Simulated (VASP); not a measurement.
All values below come from PBEsol GGA, VASP's PBE PAW potentials (set 64) (plane waves; VASP).

The input files of a VASP run:

**INCAR**
```
ALGO=Normal
EDIFF=1E-6
EDIFFG=-0.01
ENCUT=400
GGA=PS
IBRION=2
ISIF=3
ISMEAR=1
ISPIN=2
LASPH=T
LCHARG=F
LMAXMIX=4
LORBIT=10
LREAL=F
LWAVE=F
MAGMOM=4.0 3.0
NELM=100
NSW=60
PREC=Accurate
SIGMA=0.1
SYSTEM=FeCo
```

File KPOINTS:
```
Regular mesh
0
G
  12 12 12
0 0 0
```

File POSCAR:
```
FeCo
1
    2.7341740000     0.0000000000     0.0000000000
    0.0000000000     2.7341740000     0.0000000000
    0.0000000000     0.0000000000     2.7341740000
Fe Co
1 1
Direct
  0.0000000000   0.0000000000   0.0000000000
  0.5000000000   0.5000000000   0.5000000000
```

POTCAR, in this order: Fe Co (PBE.64 set). Program: vasp_std.

The resulting files:

File OUTCAR:
```
 ion  position               nearest neighbor table
   1  0.000  0.000  0.000-   2 2.37   2 2.37   2 2.37   2 2.37   2 2.37   2 2.37   2 2.37   2 2.37
  LATTYP: Found a simple cubic cell.
 ALAT       =     2.7341740000
 Subroutine PRICEL returns:
 Original cell was already a primitive cell.
 Subroutine GETGRP returns: Found 48 space group operations
The static configuration has the point symmetry O_h .
The dynamic configuration has the point symmetry O_h .
The overall configuration has the point symmetry O_h .
 Subroutine INISYM returns: Found 48 space group operations
 Subroutine IBZKPT returns following result:
 Found     84 irreducible k-points:

 Following reciprocal coordinates:
            Coordinates               Weight
  0.000000  0.000000  0.000000      1.000000
  0.083333  0.000000  0.000000      6.000000
  0.166667  0.000000  0.000000      6.000000
  0.250000  0.000000  0.000000      6.000000
  0.333333  0.000000  0.000000      6.000000
  0.416667  0.000000  0.000000      6.000000
  0.500000  0.000000  0.000000      3.000000
  0.083333  0.083333  0.000000     12.000000
  0.166667  0.083333  0.000000     24.000000
...
```

OSZICAR:
```
       N       E                     dE             d eps       ncg     rms          rms(c)
DAV:   1     0.613103321651E+02    0.61310E+02   -0.73059E+03  5848   0.123E+03
DAV:   2    -0.164366486373E+02   -0.77747E+02   -0.70613E+02  5400   0.213E+02
DAV:   3    -0.181380480114E+02   -0.17014E+01   -0.16860E+01  6568   0.436E+01
DAV:   4    -0.181614927408E+02   -0.23445E-01   -0.23441E-01  7432   0.387E+00
DAV:   5    -0.181617013848E+02   -0.20864E-03   -0.20864E-03  6648   0.338E-01    0.194E+01
DAV:   6    -0.168079918226E+02    0.13537E+01   -0.90903E+00  5664   0.623E+01    0.699E+00
DAV:   7    -0.173332304107E+02   -0.52524E+00   -0.41829E+00  6896   0.477E+01    0.130E+01
DAV:   8    -0.166597039911E+02    0.67353E+00   -0.27579E+00  7016   0.348E+01    0.404E+00
DAV:   9    -0.166451478403E+02    0.14556E-01   -0.46256E-02  6928   0.289E+00    0.206E+00
DAV:  10    -0.166318795739E+02    0.13268E-01   -0.51155E-03  8248   0.126E+00    0.378E-01
DAV:  11    -0.166321943603E+02   -0.31479E-03   -0.61442E-04  6416   0.381E-01    0.101E-01
DAV:  12    -0.166322415223E+02   -0.47162E-04   -0.10862E-04  7456   0.188E-01    0.544E-02
DAV:  13    -0.166322368257E+02    0.46966E-05   -0.16881E-05  7512   0.943E-02    0.233E-02
DAV:  14    -0.166322375162E+02   -0.69052E-06   -0.52017E-06  3448   0.521E-02
   1 F= -.16632238E+02 E0= -.16632244E+02  d E =-.166322E+02  mag=     4.3893
       N       E                     dE             d eps       ncg     rms          rms(c)
DAV:   1    -0.219702183261E+02   -0.53380E+01   -0.66322E+01  5376   0.151E+02    0.228E+01
DAV:   2    -0.360117492173E+02   -0.14042E+02   -0.95097E+01  6728   0.222E+02    0.519E+01
DAV:   3    -0.178113060548E+02    0.18200E+02   -0.16072E+01  6840   0.117E+02    0.182E+01
DAV:   4    -0.163794968150E+02    0.14318E+01   -0.44479E+00  7296   0.372E+01    0.967E+00
DAV:   5    -0.165428448909E+02   -0.16335E+00   -0.25199E-01  5656   0.719E+00    0.593E+00
DAV:   6    -0.165421604999E+02    0.68439E-03   -0.62700E-01  7640   0.118E+01    0.273E+00
DAV:   7    -0.165777433323E+02   -0.35583E-01   -0.39964E-02  7128   0.257E+00    0.103E+00
DAV:   8    -0.165830585613E+02   -0.53152E-02   -0.37010E-02  7672   0.239E+00    0.786E-01
DAV:   9    -0.165822458652E+02    0.81270E-03   -0.54567E-03  7776   0.168E+00    0.192E-01
DAV:  10    -0.165821400236E+02    0.10584E-03   -0.84482E-04  8352   0.507E-01    0.711E-02
DAV:  11    -0.165821644400E+02   -0.24416E-04   -0.75097E-05  8160   0.269E-01    0.386E-02
DAV:  12    -0.165821728485E+02   -0.84085E-05   -0.44898E-06  5632   0.409E-02    0.141E-02
DAV:  13    -0.165821752087E+02   -0.23602E-05   -0.48993E-06  4048   0.426E-02    0.113E-02
DAV:  14    -0.165821749854E+02    0.22329E-06   -0.25569E-06  2920   0.369E-02
   2 F= -.16582175E+02 E0= -.16582681E+02  d E =0.500625E-01  mag=     4.5665
       N       E                     dE             d eps       ncg     rms          rms(c)
DAV:   1    -0.183606091605E+02   -0.17784E+01   -0.18899E+01  5376   0.752E+01    0.118E+01
DAV:   2    -0.194341072862E+02   -0.10735E+01   -0.18280E+01  5960   0.914E+01    0.224E+01
DAV:   3    -0.172608353667E+02    0.21733E+01   -0.15888E+01  6952   0.766E+01    0.131E+01
DAV:   4    -0.167020802953E+02    0.55876E+00   -0.23378E+00  7480   0.318E+01    0.316E+00
DAV:   5    -0.167218194548E+02   -0.19739E-01   -0.86531E-02  6528   0.394E+00    0.111E+00
DAV:   6    -0.167106221313E+02    0.11197E-01   -0.12705E-02  7528   0.198E+00    0.460E-01
DAV:   7    -0.167103246818E+02    0.29745E-03   -0.22067E-03  6968   0.792E-01    0.217E-01
DAV:   8    -0.167102419694E+02    0.82712E-04   -0.43006E-04  6296   0.310E-01    0.894E-02
DAV:   9    -0.167102377521E+02    0.42174E-05   -0.37861E-05  7440   0.969E-02    0.425E-02
DAV:  10    -0.167102318322E+02    0.59198E-05   -0.42714E-06  4880   0.356E-02    0.186E-02
DAV:  11    -0.167102308219E+02    0.10103E-05   -0.46186E-06  3416   0.459E-02    0.593E-03
DAV:  12    -0.167102310039E+02   -0.18196E-06   -0.45748E-07  2768   0.854E-03
   3 F= -.16710231E+02 E0= -.16710533E+02  d E =-.779935E-01  mag=     4.4965
       N       E                     dE             d eps       ncg     rms          rms(c)
DAV:   1    -0.167106202830E+02   -0.38946E-03   -0.42291E-03  5384   0.119E+00    0.174E-01
DAV:   2    -0.167109019227E+02   -0.28164E-03   -0.45272E-03  6400   0.151E+00    0.374E-01
DAV:   3    -0.167103661028E+02    0.53582E-03   -0.43307E-03  6584   0.158E+00    0.172E-01
DAV:   4    -0.167102648905E+02    0.10121E-03   -0.31810E-04  7552   0.415E-01    0.436E-02
DAV:   5    -0.167102618225E+02    0.30680E-05   -0.12755E-05  5600   0.378E-02    0.156E-02
DAV:   6    -0.167102585619E+02    0.32606E-05   -0.18354E-06  3624   0.191E-02    0.295E-03
DAV:   7    -0.167102586008E+02   -0.38936E-07   -0.53255E-07  2728   0.852E-03
   4 F= -.16710259E+02 E0= -.16710554E+02  d E =-.780211E-01  mag=     4.4951
```

OUTCAR:
```
------------------------ aborting loop because EDIFF is reached ----------------------------------------
  FORCE on cell =-STRESS in cart. coord.  units (eV):
  Direction    XX          YY          ZZ          XY          YZ          ZX
  --------------------------------------------------------------------------------------
  Total       -0.0012894     -0.0012894     -0.0012894     -0.0000000     -0.0000000      0.0000000
  in kB       -0.0943346     -0.0943346     -0.0943346     -0.0000000     -0.0000000      0.0000000
  external PRESSURE =      -0.0943346 kB  Pullay stress =       0.0000000 kB
  volume of cell :       21.90
      direct lattice vectors                 reciprocal lattice vectors
     2.797778272 -0.000000000  0.000000000     0.357426466 -0.000000000 -0.000000000
     0.000000000  2.797778272  0.000000000     0.000000000  0.357426466  0.000000000
     0.000000000 -0.000000000  2.797778272    -0.000000000  0.000000000  0.357426466
  FREE ENERGIE OF THE ION-ELECTRON SYSTEM (eV)
  ---------------------------------------------------
  free  energy   TOTEN  =       -16.7102586008 eV

  energy  without entropy=      -16.7111437582  energy(sigma->0) =      -16.71055365

 total charge

# of ion       s       p       d       tot
------------------------------------------
    1        0.496   0.576   6.187   7.259
    2        0.505   0.556   7.261   8.322
--------------------------------------------------
tot          1.001   1.132  13.448  15.582

 magnetization (x)

# of ion       s       p       d       tot
------------------------------------------
    1       -0.001  -0.037   2.763   2.725
    2       -0.009  -0.043   1.805   1.753
--------------------------------------------------
tot         -0.009  -0.080   4.568   4.478

 reached required accuracy - stopping structural energy minimisation
```
(Selected blocks of OUTCAR.)

**CONTCAR**
```
FeCo
   1.00000000000000
     2.7977782720955466   -0.0000000000000000    0.0000000000000000
     0.0000000000000000    2.7977782720955466    0.0000000000000000
     0.0000000000000000   -0.0000000000000000    2.7977782720955466
  Fe              Co
     1     1
Direct
     0.0000000000000000    0.0000000000000000    0.0000000000000000
     0.5000000000000000    0.5000000000000000    0.5000000000000000
```

Energy and stress use the plane-wave basis of the starting cell.

The structure was generated: FeCo was put into the CsCl type (Pm-3m), which need not be its known phase. This run relaxes it. Symmetry was kept, so distortions that lower it aren't found.
